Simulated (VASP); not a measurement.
Bulk ZnSe (zinc blende) in a cell set as a (110) film, without vacuum, strained along [001] with the other in-plane axis held fixed. Ions and normal axis were relaxed with PBEsol, but the normal keeps a tension of about 0.3 GPa, which can shift gaps by an amount comparable to the differences here. Gaps from PBEsol in VASP (PAW) without spin–orbit coupling, over mesh and path in the film cell's folded zone.

| strain (%) | gap (eV) |
|---|---|
| -1 | 1.213 |
| +1 | 1.194 |

Take the line through the two rows and predict the gap at -2 %.

The slope is -0.010 eV per cent, which gives 1.204 + (-0.010)(-2) = 1.22 eV. The run gave 1.20 eV, -0.02 eV from the line.

The compound is ZnSe in the zinc blende structure.
